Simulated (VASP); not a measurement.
# LiTi3 (Pm-3m) in VASP: notebook

LiTi3 is run at these levels: PBEsol; tasks: single point, relaxation of volume and atoms at fixed shape.

Program: VASP 6.6.1. These are calculated values, not measurements. Logs are shortened: lines on timing, memory, paths and dates and some standing lists are left out, and cuts for length are marked.

## 1. The cell of the first run

Symmetry: Pm-3m, No. 221, cubic system. Conventional cell: a = 3.994 Å, b = 3.994 Å, c = 3.994 Å, α = 90.00°, β = 90.00°, γ = 90.00°. Within 3.7 Å of Li (site symmetry m-3m) lie 12 Ti at 2.82 Å. Within 3.7 Å of Ti (site symmetry 4/mmm) lie 4 Li at 2.82 Å and 8 Ti at 2.82 Å.

## 2. Single point, PBEsol

INCAR reads:

```
ALGO = Normal
EDIFF = 1E-6
ENCUT = 750
GGA = PS
GGA_COMPAT = F
ISIF = 2
ISMEAR = 1
LASPH = T
LCHARG = F
LREAL = F
LWAVE = F
NBANDS = 28
NELM = 120
PREC = Accurate
SIGMA = 0.1
```

KPOINTS reads:

```
k-points
0
Gamma
  5 5 5
```

POSCAR reads:

```
LiTi3
1.0
    3.9935703348      0.0000000000      0.0000000000
    0.0000000000      3.9935703348      0.0000000000
    0.0000000000      0.0000000000      3.9935703348
Li Ti
1 3
Direct
    0.0000000000      0.0000000000      0.0000000000
    0.0000000000      0.5000000000      0.5000000000
    0.5000000000      0.0000000000      0.5000000000
    0.5000000000      0.5000000000      0.0000000000
```

Potentials or basis: VASP PAW PBE potentials, release 64 (Li_sv, Ti_sv).

Command:

```
$ cat potpaw_PBE.64/Li_sv/POTCAR potpaw_PBE.64/Ti_sv/POTCAR > POTCAR
$ mpirun -np 1 vasp_std > vasp.out
```

OUTCAR:

```text
EDIFF = 1E-6
   ENCUT = 750
   GGA = PS
   ISIF = 2
   ISMEAR = 1
   LASPH = T
   LREAL = F
   NELM = 120
   PREC = Accurate

 ion  position               nearest neighbor table
   1  0.000  0.000  0.000-
   2  0.000  0.500  0.500-   3 2.82   4 2.82   4 2.82   3 2.82   3 2.82   4 2.82   4 2.82   3 2.82

   3  0.500  0.000  0.500-   2 2.82   4 2.82   4 2.82   2 2.82   4 2.82   4 2.82   2 2.82   2 2.82

   4  0.500  0.500  0.000-   2 2.82   3 2.82   2 2.82   3 2.82   3 2.82   3 2.82   2 2.82   2 2.82

  LATTYP: Found a simple cubic cell.
 ALAT       =     3.9935703348

  Lattice vectors:

 A1 = (   3.9935703348,   0.0000000000,   0.0000000000)
 A2 = (   0.0000000000,   3.9935703348,   0.0000000000)
 A3 = (   0.0000000000,   0.0000000000,   3.9935703348)

Analysis of symmetry for initial positions (statically):
=====================================================================
 Subroutine PRICEL returns:
 Original cell was already a primitive cell.

 Routine SETGRP: Setting up the symmetry group for a
 simple cubic supercell.

 Subroutine GETGRP returns: Found 48 space group operations
 (whereof 48 operations were pure point group operations)
 out of a pool of 48 trial point group operations.

The static configuration has the point symmetry O_h .

Analysis of symmetry for dynamics (positions and initial velocities):
=====================================================================
 Subroutine PRICEL returns:
 Original cell was already a primitive cell.

 Routine SETGRP: Setting up the symmetry group for a
 simple cubic supercell.

 Subroutine GETGRP returns: Found 48 space group operations
 (whereof 48 operations were pure point group operations)
 out of a pool of 48 trial point group operations.

The dynamic configuration has the point symmetry O_h .

 Subroutine INISYM returns: Found 48 space group operations
 (whereof 48 operations are pure point group operations),
 and found     1 'primitive' translations

----------------------------------------------------------------------------------------

                                     Primitive cell

  volume of cell :      63.6919

  direct lattice vectors                    reciprocal lattice vectors
     3.993570335  0.000000000  0.000000000     0.250402501  0.000000000  0.000000000
     0.000000000  3.993570335  0.000000000     0.000000000  0.250402501  0.000000000
[... 67 lines left out ...]
   ICHARG =      2    charge: 1-file 2-atom 10-const
   ISPIN  =      1    spin polarized calculation?
   LNONCOLLINEAR =      F non collinear calculations
   LSORBIT =      F    spin-orbit coupling
   LASPH  =      T    aspherical Exc in radial PAW
   ENCUT  =  750.0 eV  55.12 Ry    7.42 a.u.   8.92  8.92  8.92*2*pi/ulx,y,z
   NELM   =    120;   NELMIN=  2; NELMDL= -5     # of ELM steps
   EDIFF  = 0.1E-05   stopping-criterion for ELM
   LREAL  =      F    real-space projection
[... 7 lines left out ...]
   TEBEG  =    0.0;   TEEND  =   0.0 temperature during run
   PSTRESS=    0.0 pullay stress
   NELECT =      39.0000    total number of electrons
   NUPDOWN=      -1.0000    fix difference up-down
   EMIN   =  10.00;   EMAX   =-10.00  energy-range for DOS
   EFERMI =   0.00;   METHOD = LEGACY
   ISMEAR =     1;   SIGMA  =   0.10  broadening in eV -4-tet -1-fermi 0-gaus
   EFERMI_NEDOS =   21; number of points for ismear=-14 and -15
   IALGO  =     38    algorithm
   IMIX   =      4    mixing-type and parameters
     AMIX     =   0.40;   BMIX     =  1.00
     AMIX_MAG =   1.60;   BMIX_MAG =  1.00
  volume/ion in A,a.u.               =      15.92       107.45
  Fermi-wavevector in a.u.,A,eV,Ry     =   1.390171  2.627043 26.294301  1.932577
  Thomas-Fermi vector in A             =   2.514132
   LORBIT       =      0    0 simple, 1 ext, 2 COOP (PROOUT), +10 PAW based schemes
   GGA     = PS    functional components
   LHFCALC =     F    Hartree Fock is set to
   AEXX    =    0.0000 exact exchange contribution
   IVDW    =     0    specifies the selected vdW correction
   LEPSILON=     F    determine dielectric tensor
   LRPA    =     F    only Hartree local field effects (RPA)
 non-spin polarized calculation
 Methfessel and Paxton  Order N= 1 SIGMA  =   0.10
  energy-cutoff  :      750.00
  volume of cell :       63.69
 maximum number of plane-waves:      2995
 NGX is ok and might be reduce to    36
   NGX = 17   NGY = 17   NGZ = 17

 number of electron      38.9999986 magnetization

 Free energy of the ion-electron system (eV)
  ---------------------------------------------------
  ext. energy  EPLUGINS =         0.00000000
  ---------------------------------------------------
  free energy    TOTEN  =       -25.74061737 eV

  energy without entropy =      -25.73825859  energy(sigma->0) =      -25.73983111

 E-fermi :   6.7872     XC(G=0): -11.0668

 val. band max:        6.7558197843   @ k =   0.4000   0.4000   0.0000
 cond. band min:       6.8108076394   @ k =   0.4000   0.0000   0.0000
 fundamental gap:      0.0549878550
 Fermi energy:         6.7871514437

 k-point     1 :       0.0000    0.0000    0.0000
  band No.  band energies     occupation
      1     -49.4342      2.00000
      2     -49.2607      2.00000
      3     -49.2607      2.00000
      4     -36.8295      2.00000
      5     -25.9965      2.00000
      6     -25.9965      2.00000
[... 299 lines left out ...]
     27       9.5994      0.00000
     28       9.6283      0.00000

------------------------ aborting loop because EDIFF is reached ----------------------------------------

  FORCE on cell =-STRESS in cart. coord.  units (eV):
  Direction    XX          YY          ZZ          XY          YZ          ZX
  --------------------------------------------------------------------------------------
  -------------------------------------------------------------------------------------
  Total       -0.0625830     -0.0625830     -0.0625830      0.0000000      0.0000000      0.0000000
  in kB       -1.5742832     -1.5742832     -1.5742832      0.0000000      0.0000000      0.0000000
  external PRESSURE =      -1.5742832 kB  Pullay stress =       0.0000000 kB

 VOLUME and BASIS-vectors are now :
 -----------------------------------------------------------------------------
  energy-cutoff  :      750.00
  volume of cell :       63.69
      direct lattice vectors                 reciprocal lattice vectors
     3.993570335  0.000000000  0.000000000     0.250402501  0.000000000  0.000000000
     0.000000000  3.993570335  0.000000000     0.000000000  0.250402501  0.000000000
     0.000000000  0.000000000  3.993570335     0.000000000  0.000000000  0.250402501

 POSITION                                       TOTAL-FORCE (eV/Angst)
 -----------------------------------------------------------------------------------
      0.00000      0.00000      0.00000         0.000000      0.000000      0.000000
      0.00000      1.99679      1.99679         0.000000      0.000000      0.000000
      1.99679      0.00000      1.99679         0.000000      0.000000      0.000000
      1.99679      1.99679      0.00000         0.000000      0.000000      0.000000
 -----------------------------------------------------------------------------------
    total drift:                                0.000000      0.000000      0.000000

  FREE ENERGIE OF THE ION-ELECTRON SYSTEM (eV)
  ---------------------------------------------------
  free  energy   TOTEN  =       -25.7406173678 eV

  energy  without entropy=      -25.7382585941  energy(sigma->0) =      -25.73983111
```

OSZICAR:

```text
N       E                     dE             d eps       ncg     rms          rms(c)
DAV:   1     0.520195833879E+03    0.52020E+03   -0.23429E+04   560   0.208E+03
DAV:   2     0.331689757095E+02   -0.48703E+03   -0.47930E+03   560   0.570E+02
DAV:   3    -0.229009918542E+02   -0.56070E+02   -0.54370E+02   992   0.155E+02
DAV:   4    -0.296567668180E+02   -0.67558E+01   -0.66859E+01   888   0.498E+01
DAV:   5    -0.299299423799E+02   -0.27318E+00   -0.27286E+00   852   0.918E+00    0.152E+01
DAV:   6    -0.255984266831E+02    0.43315E+01   -0.21293E+01   696   0.343E+01    0.370E+00
DAV:   7    -0.256935815099E+02   -0.95155E-01   -0.12991E+00   824   0.607E+00    0.290E+00
DAV:   8    -0.257329424033E+02   -0.39361E-01   -0.21584E-01   664   0.342E+00    0.637E-01
DAV:   9    -0.257388585330E+02   -0.59161E-02   -0.38910E-02   892   0.136E+00    0.385E-01
DAV:  10    -0.257406069284E+02   -0.17484E-02   -0.75177E-03   740   0.642E-01    0.453E-02
DAV:  11    -0.257406329926E+02   -0.26064E-04   -0.74927E-04   936   0.159E-01    0.388E-02
DAV:  12    -0.257406181791E+02    0.14813E-04   -0.63925E-05   656   0.790E-02    0.113E-02
DAV:  13    -0.257406168014E+02    0.13777E-05   -0.10372E-05   876   0.233E-02    0.300E-03
DAV:  14    -0.257406173678E+02   -0.56632E-06   -0.99652E-07   468   0.540E-03
   1 F= -.25740617E+02 E0= -.25739831E+02  d E =-.235877E-02
```

It took 41 s on 1 thread of Intel Xeon (Emerald Rapids), shared host; peak memory 0.21 GiB.

What came out:

```
Free energy            : -25.7406 eV
Pressure               : -0.2 GPa
Band gap on the k mesh : zero (an odd number of electrons rules out a gap without spin polarisation)
```

Caveat: the PAW data sets were made with another functional, which shifts forces and pressure a little.

## 3. Relaxation of volume and atoms at fixed shape, PBEsol

This run uses another cell than the first one, of 18.56 Å³/atom.

INCAR reads:

```
SYSTEM = LiTi3
PREC     = Accurate       ! precision mode
ENCUT    = 750            ! plane-wave cutoff, eV
EDIFF    = 1E-7           ! SCF threshold, eV
ISMEAR   = 1              ! smearing method
SIGMA    = 0.1            ! smearing width, eV
LREAL    = .False.        ! projectors in reciprocal space
LASPH    = .True.         ! aspherical terms in the spheres
NELM     = 120            ! most SCF steps
ALGO     = Normal         ! electronic algorithm
ISIF     = 8              ! what is computed and relaxed
LWAVE    = .False.        ! write WAVECAR
LCHARG   = .False.        ! write CHGCAR
GGA      = PS             ! functional
IBRION   = 2              ! ionic algorithm
NSW      = 50             ! ionic steps
EDIFFG   = -0.01          ! ionic threshold
GGA_COMPAT= .False.      
NELMIN   = 4
```

KPOINTS reads:

```
Automatic mesh
0
Gamma
  5 5 5
  0 0 0
```

POSCAR reads:

```
LiTi3
1.0
    4.2025000000      0.0000000000      0.0000000000
    0.0000000000      4.2025000000      0.0000000000
    0.0000000000      0.0000000000      4.2025000000
Li Ti
1 3
Direct
    0.0000000000      0.0000000000      0.0000000000
    0.0000000000      0.5000000000      0.5000000000
    0.5000000000      0.0000000000      0.5000000000
    0.5000000000      0.5000000000      0.0000000000
```

Potentials or basis: VASP PAW PBE potentials, release 64 (Li_sv, Ti_sv).

Command:

```
$ cat potpaw_PBE.64/Li_sv/POTCAR potpaw_PBE.64/Ti_sv/POTCAR > POTCAR
$ mpirun -np 1 vasp_std > vasp.out
```

Wall time 1.9 min (1 thread of Intel Xeon 8481C, shared host); peak memory 0.26 GiB.

It converged, with:

| Quantity | Value |
| --- | --- |
| Free energy | -25.7440 eV |
| Relaxed volume | 15.89 Å³/atom |
| Relaxed cell | a = 3.991 Å, b = 3.991 Å, c = 3.991 Å, α = 90.00°, β = 90.00°, γ = 90.00° |
| Space group after relaxing (to 0.1 Å) | Pm-3m (No. 221) |
| Energy gained by relaxing | 92.9 meV/atom |
| Ionic steps | 3 |
| Pressure after relaxing | 0.1 GPa |
| Band gap on the k mesh | zero (an odd number of electrons rules out a gap without spin polarisation) |

Step by step:
```csv
step,energy change (eV),largest force (eV/Å),pressure (GPa),volume (Å³)
1,0.0000,0.0000,-9.99,74.22
2,-0.3663,0.0000,1.55,62.48
3,-0.3717,0.0000,0.05,63.56
```

Final structure:
```cif
data_structure
_symmetry_space_group_name_H-M 'P 1'
_symmetry_Int_Tables_number 1
_cell_length_a 3.9909
_cell_length_b 3.9909
_cell_length_c 3.9909
_cell_angle_alpha 90.000
_cell_angle_beta 90.000
_cell_angle_gamma 90.000
_cell_volume 63.56
loop_
_atom_site_label
_atom_site_type_symbol
_atom_site_fract_x
_atom_site_fract_y
_atom_site_fract_z
_atom_site_occupancy
Li1 Li 0.00000 0.00000 0.00000 1
Ti1 Ti 0.00000 0.50000 0.50000 1
Ti2 Ti 0.50000 0.00000 0.50000 1
Ti3 Ti 0.50000 0.50000 0.00000 1
```

Levels at points of the mesh, in eV from the Fermi level:
| k point | band 18 | band 19 | band 20 | band 21 | band 22 | band 23 |
| --- | --- | --- | --- | --- | --- | --- |
| (0.00, 0.00, 0.00) | -0.91 | -0.91 | -0.91 | 2.27 | 2.27 | 2.27 |

Caveat: the PAW data sets were made with another functional, which shifts forces and pressure a little.

The gap in the log of VASP goes by the Fermi energy; the results here count the filled bands.